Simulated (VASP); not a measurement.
# MgAs2C (P1) in VASP: a series of runs

Runs on MgAs2C. Level: PBE. Tasks: single point.

Program: VASP 6.6.1. These are calculated values, not measurements. Logs are shortened: lines on timing, memory, paths and dates and some standing lists are left out, and cuts for length are marked.

### Step 1. The cell of the first run

The typed cell holds 16 atoms: a = 6.103 Å, b = 6.103 Å, c = 7.832 Å, α = 90.00°, β = 90.00°, γ = 90.00°.

### Step 2. Single point, PBE

The input, INCAR:

```
SYSTEM = MgAs2C
ALGO = Normal
EDIFF = 1E-7
ENCUT = 520
GGA = PE
ISIF = 2
ISMEAR = -1
LASPH = .True.
LCHARG = .True.
LELF = .True.
LREAL = Auto
LVHAR = .True.
LWAVE = .False.
NBANDS = 46
NELM = 80
PREC = Accurate
SIGMA = 0.19
```

The input, KPOINTS:

```
k-points
0
Gamma
  2 2 2
  0 0 0
```

The input, POSCAR:

```
MgAs2C
1.0
    6.1029189738      0.0000000000      0.0000000000
    0.0000000000      6.1029189738      0.0000000000
    0.0000000000      0.0000000000      7.8321635374
Mg As C
4 8 4
Direct
   -0.0077223703     -0.0184185634      0.0625068664
    0.0274817674      0.5447647289      0.0068748564
    0.5160301183     -0.1026249902     -0.0147125375
    0.4986371297      0.4869230630      0.0359117884
    0.0168058925      0.2231833662      0.3187900748
    0.2335500448      0.0037462401      0.6708950822
    0.0097143679      0.7605690031      0.3509446639
    0.2651608201      0.4782901449      0.6261577630
    0.5241193622      0.2599321746      0.3464178176
    0.6981886894     -0.0025615611      0.6844234003
    0.5144611969      0.7824708177      0.3283763149
    0.7298437058      0.5282408326      0.6490962524
    0.2411885208      0.2109569217      0.4720718589
    0.2271422914      0.7432446702      0.5065643715
    0.7592322657      0.2471969571      0.5065822465
    0.7536478888      0.7681396427      0.4867966535
```

Potentials or basis: VASP PAW PBE potentials, release 64 (Mg, As, C).

The run is started by

```
$ cat potpaw_PBE.64/Mg/POTCAR potpaw_PBE.64/As/POTCAR potpaw_PBE.64/C/POTCAR > POTCAR
$ mpirun -np 1 vasp_std > vasp.out
```

OUTCAR:

```text
SYSTEM = MgAs2C
   EDIFF = 1E-7
   ENCUT = 520
   GGA = PE
   ISIF = 2
   ISMEAR = -1
   LASPH = .True.
   LREAL = Auto
   NELM = 80
   PREC = Accurate

 ion  position               nearest neighbor table
   1  0.992  0.982  0.063-   5 2.50   7 2.63   2 2.71   3 3.01   3 3.29   2 3.47
   2  0.027  0.545  0.007-   1 2.71   4 2.91   7 3.00   5 3.13   4 3.25   1 3.47
   3  0.516  0.897  0.985-   4 2.54  10 2.68  11 2.78   1 3.01   6 3.08   1 3.29   4 3.62
   4  0.499  0.487  0.036-   3 2.54   9 2.80   2 2.91  11 2.92   2 3.25   3 3.62
   5  0.017  0.223  0.319-  13 1.82  15 2.16   1 2.50   7 2.83   2 3.13
   6  0.234  0.004  0.671-  13 2.01  14 2.05  10 2.84   3 3.08
   7  0.010  0.761  0.351-  14 1.80  16 1.89   1 2.63   5 2.83   2 3.00
   8  0.265  0.478  0.626-  14 1.88  13 2.03  12 2.86
   9  0.524  0.260  0.346-  15 1.91  13 2.01   4 2.80  11 2.92
  10  0.698  0.997  0.684-  15 2.10  16 2.11   3 2.68   6 2.84  12 2.88
  11  0.514  0.782  0.328-  16 1.92  14 2.25   3 2.78   4 2.92   9 2.92
  12  0.730  0.528  0.649-  16 1.94  15 2.05   8 2.86  10 2.88
  13  0.241  0.211  0.472-   5 1.82   6 2.01   9 2.01   8 2.03
  14  0.227  0.743  0.507-   7 1.80   8 1.88   6 2.05  11 2.25
  15  0.759  0.247  0.507-   9 1.91  12 2.05  10 2.10   5 2.16
  16  0.754  0.768  0.487-   7 1.89  11 1.92  12 1.94  10 2.11

  LATTYP: Found a simple tetragonal cell.
 ALAT       =     6.1029189738
 C/A-ratio  =     1.2833471280

  Lattice vectors:

 A1 = (   6.1029189738,   0.0000000000,   0.0000000000)
 A2 = (   0.0000000000,   6.1029189738,   0.0000000000)
 A3 = (   0.0000000000,   0.0000000000,   7.8321635374)

Analysis of symmetry for initial positions (statically):
=====================================================================
 Subroutine PRICEL returns:
 Original cell was already a primitive cell.

 Routine SETGRP: Setting up the symmetry group for a
 simple tetragonal supercell.

 Subroutine GETGRP returns: Found  1 space group operations
 (whereof  1 operations were pure point group operations)
 out of a pool of 16 trial point group operations.

The static configuration has the point symmetry C_1 .

Analysis of symmetry for dynamics (positions and initial velocities):
=====================================================================
 Subroutine PRICEL returns:
 Original cell was already a primitive cell.

 Routine SETGRP: Setting up the symmetry group for a
 simple tetragonal supercell.

 Subroutine GETGRP returns: Found  1 space group operations
 (whereof  1 operations were pure point group operations)
 out of a pool of 16 trial point group operations.

The dynamic configuration has the point symmetry C_1 .

 Subroutine INISYM returns: Found  1 space group operations
 (whereof  1 operations are pure point group operations),
 and found     1 'primitive' translations

----------------------------------------------------------------------------------------

                                     Primitive cell

  volume of cell :     291.7138

  direct lattice vectors                    reciprocal lattice vectors
     6.102918974  0.000000000  0.000000000     0.163856018  0.000000000  0.000000000
     0.000000000  6.102918974  0.000000000     0.000000000  0.163856018  0.000000000
     0.000000000  0.000000000  7.832163537     0.000000000  0.000000000  0.127678641

  length of vectors
     6.102918974  6.102918974  7.832163537     0.163856018  0.163856018  0.127678641

  position of ions in fractional coordinates (direct lattice)
     0.992277630  0.981581437  0.062506866
     0.027481767  0.544764729  0.006874856
     0.516030118  0.897375010  0.985287462
     0.498637130  0.486923063  0.035911788
     0.016805893  0.223183366  0.318790075
     0.233550045  0.003746240  0.670895082
[... 8 lines left out ...]
     0.759232266  0.247196957  0.506582247
     0.753647889  0.768139643  0.486796654

  ion indices of the primitive-cell ions
   primitive index   ion index
                 1           1
                 2           2
                 3           3
                 4           4
                 5           5
                 6           6
[... 8 lines left out ...]
                15          15
                16          16

----------------------------------------------------------------------------------------

 KPOINTS: k-points

Automatic generation of k-mesh.
 Grid dimensions read from file:
 generate k-points for:    2    2    2

 Generating k-lattice:

  Cartesian coordinates                     Fractional coordinates (reciprocal lattice)
     0.081928009  0.000000000  0.000000000     0.500000000  0.000000000  0.000000000
     0.000000000  0.081928009  0.000000000     0.000000000  0.500000000  0.000000000
     0.000000000  0.000000000  0.063839321     0.000000000  0.000000000  0.500000000

  Length of vectors
     0.081928009  0.081928009  0.063839321

  Shift w.r.t. Gamma in fractional coordinates (k-lattice)
     0.000000000  0.000000000  0.000000000

 Subroutine IBZKPT returns following result:
 ===========================================

 Found      8 irreducible k-points:

 Following reciprocal coordinates:
            Coordinates               Weight
  0.000000  0.000000  0.000000      1.000000
  0.500000  0.000000  0.000000      1.000000
  0.000000  0.500000  0.000000      1.000000
  0.500000  0.500000  0.000000      1.000000
  0.000000  0.000000  0.500000      1.000000
  0.500000  0.000000  0.500000      1.000000
  0.000000  0.500000  0.500000      1.000000
  0.500000  0.500000  0.500000      1.000000
   k-points           NKPTS =      8   k-points in BZ     NKDIM =      8   number of bands    NBANDS=     46
   number of dos      NEDOS =    301   number of ions     NIONS =     16
   total plane-waves  NPLWV = 138240
   dimension x,y,z NGX =    48 NGY =   48 NGZ =   60
   dimension x,y,z NGXF=    96 NGYF=   96 NGZF=  120
   ions per type =               4   8   4
   NGX,Y,Z   is equivalent  to a cutoff of  13.08, 13.08, 12.74 a.u.
   NGXF,Y,Z  is equivalent  to a cutoff of  26.15, 26.15, 25.47 a.u.
 SYSTEM =  MgAs2C
   PREC   = accura    normal or accurate (medium, high low for compatibility)
   ISTART =      0    job   : 0-new  1-cont  2-samecut
   ICHARG =      2    charge: 1-file 2-atom 10-const
   ISPIN  =      1    spin polarized calculation?
   LNONCOLLINEAR =      F non collinear calculations
   LSORBIT =      F    spin-orbit coupling
   LASPH  =      T    aspherical Exc in radial PAW
   ENCUT  =  520.0 eV  38.22 Ry    6.18 a.u.  11.35 11.35 14.56*2*pi/ulx,y,z
   NELM   =     80;   NELMIN=  2; NELMDL= -5     # of ELM steps
   EDIFF  = 0.1E-06   stopping-criterion for ELM
   LREAL  =      T    real-space projection
   EDIFFG = 0.1E-05   stopping-criterion for IOM
   NSW    =      0    number of steps for IOM
   IBRION =     -1    ionic relax: 0-MD 1-quasi-New 2-CG
   NFREE  =      0    steps in history (QN), initial steepest desc. (CG)
   ISIF   =      2    stress and relaxation
   ISYM   =      2    0-nonsym 1-usesym 2-fastsym
   POTIM  = 0.5000    time-step for ionic-motion
   TEBEG  =    0.0;   TEEND  =   0.0 temperature during run
   PSTRESS=    0.0 pullay stress
   NELECT =      64.0000    total number of electrons
   NUPDOWN=      -1.0000    fix difference up-down
   EMIN   =  10.00;   EMAX   =-10.00  energy-range for DOS
   EFERMI =   0.00;   METHOD = LEGACY
   ISMEAR =    -1;   SIGMA  =   0.19  broadening in eV -4-tet -1-fermi 0-gaus
   EFERMI_NEDOS =   21; number of points for ismear=-14 and -15
   IALGO  =     38    algorithm
   IMIX   =      4    mixing-type and parameters
     AMIX     =   0.40;   BMIX     =  1.00
     AMIX_MAG =   1.60;   BMIX_MAG =  1.00
  volume/ion in A,a.u.               =      18.23       123.04
  Fermi-wavevector in a.u.,A,eV,Ry     =   0.987376  1.865870 13.264471  0.974911
  Thomas-Fermi vector in A             =   2.118825
   LORBIT       =      0    0 simple, 1 ext, 2 COOP (PROOUT), +10 PAW based schemes
   GGA     = PE    functional components
   LHFCALC =     F    Hartree Fock is set to
   AEXX    =    0.0000 exact exchange contribution
   IVDW    =     0    specifies the selected vdW correction
   LEPSILON=     F    determine dielectric tensor
   LRPA    =     F    only Hartree local field effects (RPA)
 non-spin polarized calculation
  energy-cutoff  :      520.00
  volume of cell :      291.71
 maximum number of plane-waves:      7897
 NGX is ok and might be reduce to    48
   NGX = 23   NGY = 23   NGZ = 29

 number of electron      64.0000000 magnetization

 Free energy of the ion-electron system (eV)
  ---------------------------------------------------
  ext. energy  EPLUGINS =         0.00000000
  ---------------------------------------------------
  free energy    TOTEN  =       -69.39253192 eV

  energy without entropy =      -68.66030109  energy(sigma->0) =      -69.02641651

 E-fermi :   4.8373     XC(G=0):  -9.6462

 val. band max:        4.8351814810   @ k =   0.5000   0.0000   0.5000
 cond. band min:       4.8875869730   @ k =   0.0000   0.5000   0.5000
 fundamental gap:      0.0524054920
 Fermi energy:         4.8373039411

 k-point     1 :       0.0000    0.0000    0.0000
  band No.  band energies     occupation
      1     -12.0645      2.00000
      2     -10.1537      2.00000
      3      -9.7017      2.00000
      4      -8.2758      2.00000
      5      -7.5454      2.00000
      6      -7.3388      2.00000
[... 36 lines left out ...]
     43       7.7784      0.00000
     44       8.0361      0.00000

 k-point     2 :       0.5000    0.0000    0.0000
  band No.  band energies     occupation
      1     -11.4481      2.00000
      2     -11.1251      2.00000
      3      -9.3738      2.00000
      4      -8.9218      2.00000
      5      -7.6103      2.00000
      6      -7.3952      2.00000
[... 274 lines left out ...]
 k-point     8 :       0.5000    0.5000    0.5000
  band No.  band energies     occupation
      1     -10.9102      2.00000
      2     -10.7072      2.00000
      3     -10.3464      2.00000
      4      -9.9701      2.00000
      5      -7.1281      2.00000
      6      -7.0607      2.00000
[... 36 lines left out ...]
     43       8.4834      0.00000
     44       8.6873      0.00000
 [bands above 44 left out]

------------------------ aborting loop because EDIFF is reached ----------------------------------------

  FORCE on cell =-STRESS in cart. coord.  units (eV):
  Direction    XX          YY          ZZ          XY          YZ          ZX
  --------------------------------------------------------------------------------------
  -------------------------------------------------------------------------------------
  Total       10.7211274     12.0185267      7.1056256     -1.0307900     -1.7647516      9.9751578
  in kB       58.8835632     66.0092596     39.0261714     -5.6613995     -9.6925314     54.7864806
  external PRESSURE =      54.6396648 kB  Pullay stress =       0.0000000 kB

 VOLUME and BASIS-vectors are now :
 -----------------------------------------------------------------------------
  energy-cutoff  :      520.00
  volume of cell :      291.71
      direct lattice vectors                 reciprocal lattice vectors
     6.102918974  0.000000000  0.000000000     0.163856018  0.000000000  0.000000000
     0.000000000  6.102918974  0.000000000     0.000000000  0.163856018  0.000000000
     0.000000000  0.000000000  7.832163537     0.000000000  0.000000000  0.127678641

 POSITION                                       TOTAL-FORCE (eV/Angst)
 -----------------------------------------------------------------------------------
      6.05579      5.99051      0.48956         0.059967      0.426944     -1.261734
      0.16772      3.32466      0.05384        -0.281805     -0.642810     -0.304475
      3.14929      5.47661      7.71693        -0.359448      1.395867      0.028914
      3.04314      2.97165      0.28127         0.334285     -1.605543      0.264705
      0.10257      1.36207      2.49682        -2.519477      1.138238      0.205528
      1.42534      0.02286      5.25456         0.095209     -0.730742     -0.221266
[... 8 lines left out ...]
      4.63353      1.50862      3.96763         0.203840      0.192950      0.723159
      4.59945      4.68789      3.81267        -1.128749      0.139571      1.184586
 -----------------------------------------------------------------------------------
    total drift:                               -0.001647     -0.005928      0.011712

  FREE ENERGIE OF THE ION-ELECTRON SYSTEM (eV)
  ---------------------------------------------------
  free  energy   TOTEN  =       -69.3925319219 eV

  energy  without entropy=      -68.6603010922  energy(sigma->0) =      -69.02641651
```

It took 1.9 min on 1 thread of Intel Xeon 6975P-C (Granite Rapids), shared host; peak memory 0.37 GiB.

What came out:

- Free energy: -69.3925 eV
- Pressure: 5.5 GPa
- Largest force: 3.482 eV/Å
- Band gap on the k mesh: zero (bands 32 and 33 overlap by 0.60 eV)

Forces in eV/Å, atoms in the order of the input:
```
Mg   0.060  0.427 -1.262
Mg  -0.282 -0.643 -0.304
Mg  -0.359  1.396  0.029
Mg   0.334 -1.606  0.265
As  -2.519  1.138  0.206
As   0.095 -0.731 -0.221
As  -1.474 -0.512 -2.373
As   0.114 -0.464  1.657
As  -0.938 -1.081 -1.254
As   1.171  0.754 -1.370
As  -1.365  0.304 -0.307
As   0.218 -1.585  0.623
C    2.638  1.314  1.526
C    3.231  0.955  0.879
C    0.204  0.193  0.723
C   -1.129  0.140  1.185
```

Caveat: the k points lie up to 0.51 Å⁻¹ apart, too coarse for converged energies and pressures of a metal; the atoms stand as in a frame of molecular dynamics; forces of over 1 eV/Å act on the atoms, so gaps and moduli don't describe the material at rest.

### Step 3. Single point, PBE

The input, INCAR:

```
SYSTEM = MgAs2C
PREC = Accurate ; ENCUT = 520
EDIFF = 1E-6 ; ISMEAR = -1
SIGMA = 0.19 ; LREAL = Auto
LASPH = .TRUE. ; NELM = 60
ALGO = Normal ; ISIF = 2
LWAVE = .FALSE. ; LCHARG = .TRUE.
GGA = PE ; LELF = .TRUE.
LVHAR = .TRUE. ; NBANDS = 46
```

The input, KPOINTS:

```
regular mesh
0
G
  2 2 2
  0 0 0
```

The input, POSCAR:

```
MgAs2C
1.0
    6.1029189738      0.0000000000      0.0000000000
    0.0000000000      6.1029189738      0.0000000000
    0.0000000000      0.0000000000      7.8321635374
Mg As C
4 8 4
Direct
   -0.0086914148      0.0022438443      0.0354156292
    0.0340402684      0.5324910938     -0.0058432130
    0.4941088048     -0.1120630968     -0.0268090674
    0.5229356663      0.3621276982      0.0568357642
    0.0075681818      0.2311048215      0.3267162372
    0.2297741468     -0.0056481169      0.6758493965
    0.0002361165      0.7574190350      0.3466512142
    0.2884075649      0.4840228115      0.6357228084
    0.5534659750      0.2302881631      0.3382119114
    0.6751271019      0.0202732497      0.6866378587
    0.5071368329      0.8259283831      0.3155747436
    0.7097665918      0.5157836788      0.6577916786
    0.2720362186      0.2363844262      0.4759175395
    0.2938103894      0.7700465990      0.4948419401
    0.7655246645      0.2705923194      0.5080130134
    0.7607281073      0.7893485102      0.5056947523
```

Potentials or basis: VASP PAW PBE potentials, release 64 (Mg, As, C).

The run is started by

```
$ cat potpaw_PBE.64/Mg/POTCAR potpaw_PBE.64/As/POTCAR potpaw_PBE.64/C/POTCAR > POTCAR
$ mpirun -np 1 vasp_std > vasp.out
```

Wall time 78 s (1 thread of Intel Xeon 6975P-C (Granite Rapids), shared host); peak memory 0.37 GiB.

Results (log left out):

| Item | Value |
| --- | --- |
| Free energy | -70.0952 eV |
| Pressure | 3.1 GPa |
| Largest force | 2.668 eV/Å |
| Band gap on the k mesh | zero (bands 32 and 33 overlap by 0.42 eV) |

Forces on the atoms (eV/Å):
```
Mg  -0.012  0.274 -0.413
Mg   0.037 -0.223 -0.211
Mg  -0.338 -0.669  0.079
Mg  -0.129  1.036 -2.096
As   0.641  0.787  0.964
As   0.878  0.296 -1.184
As   1.182  0.001  0.184
As   0.038  1.224 -0.134
As  -2.417 -0.668  0.912
As   1.649  0.103 -0.809
As   1.007 -0.915  0.953
As   0.482  1.185  0.322
C    0.123  0.237  0.461
C   -2.455 -1.001  0.031
C    0.724 -0.939  0.558
C   -1.410 -0.728  0.382
```

Stress tensor (GPa, compression positive):
```
 2.22 -0.38  2.07
-0.38  5.01  1.20
 2.07  1.20  1.94
```

Levels at points of the mesh, in eV from the Fermi level:
```
           k point  band 29  band 30  band 31  band 32  band 33  band 34  band 35  band 36
(0.00, 0.00, 0.00)    -1.75    -0.11     0.06     0.27     0.72     0.83     1.04     1.18
(0.50, 0.00, 0.00)    -1.90    -1.63    -0.27    -0.09     0.29     0.36     1.18     1.21
(0.00, 0.50, 0.00)    -1.72    -1.44    -0.84    -0.09     0.18     0.76     0.97     1.24
(0.50, 0.50, 0.00)    -1.59    -1.28    -1.07    -0.77    -0.06     0.24     0.66     0.95
(0.00, 0.00, 0.50)    -1.46    -1.20    -0.81    -0.34    -0.15     0.62     0.89     1.92
(0.50, 0.00, 0.50)    -1.43    -0.53    -0.17    -0.12     0.02     0.24     0.54     1.27
(0.00, 0.50, 0.50)    -1.35    -0.89    -0.35    -0.25    -0.04     0.47     0.52     0.88
(0.50, 0.50, 0.50)    -1.37    -1.01    -0.84    -0.50     0.28     0.35     0.71     0.95
```

Caveat: the k points lie up to 0.51 Å⁻¹ apart; the atoms stand as in a frame of molecular dynamics; semilocal functionals underestimate gaps, and a narrow one can read as zero; forces of over 1 eV/Å act on the atoms, so gaps and moduli don't describe the material at rest.

The gap in the log of VASP goes by the Fermi energy; the results here count the filled bands.